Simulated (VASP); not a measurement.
A run of VASP 6.6.1 is set up as follows.

Contents of INCAR:

```
PREC = Normal
ENCUT = 520
EDIFF = 1E-4
ISMEAR = 0
SIGMA = 0.15
LREAL = False
LASPH = True
NELM = 60
ALGO = Fast
ISIF = 3
LWAVE = False
LCHARG = False
GGA = PE
IBRION = 2
NSW = 24
EDIFFG = -0.08
KPAR = 2
```

Contents of KPOINTS:

```
Automatic mesh
0
Gamma
  8 8 4
```

POSCAR

```
TaSn
1.0
    2.8112420400      0.0000000000      0.0000000000
   -1.4056210200      2.4346070200      0.0000000000
    0.0000000000      0.0000000000      6.2877141700
Ta Sn
1 1
Direct
    0.0000000000      0.0000000000      0.0000000000
    0.0000000000      0.0000000000      0.5000000000
```

Potentials or basis: VASP PAW PBE potentials, release 64 (Ta_pv, Sn_d).

Command:

```console
$ cat potpaw_PBE.64/Ta_pv/POTCAR potpaw_PBE.64/Sn_d/POTCAR > POTCAR
$ mpirun -np 2 vasp_std > vasp.out
```

Q: Estimate the space group after relaxing (to 0.05 Å).

A: P6/mmm (No. 191).

Q: Predict the relaxed cell.

A: a = 3.058 Å, b = 3.058 Å, c = 5.669 Å, α = 90.00°, β = 90.00°, γ = 120.00°.

Q: Predict the band gap on the k mesh.

A: None (metal or under the smearing width).

Step by step:
```
step  energy change (eV)  largest force (eV/Å)  pressure (GPa)  volume (Å³)
   1              0.0000                0.0000           14.53        43.03
   2             -0.1791                0.0000          -13.13        55.62
   3             -0.4714                0.0000           -5.45        49.20
   4             -0.4722                0.0000           -5.22        48.97
   5             -0.6399                0.0000            0.97        45.76
   6             -0.6403                0.0000            0.37        45.91
```

The run has no spin-orbit coupling, so splittings on Ta are missing.

Time and hardware: the PBE cell relaxation behind this (2 atoms in its input) took 9.8 s of wall time on 2 MPI ranks of Intel Xeon 6975P-C (Granite Rapids). The host was shared with other jobs.
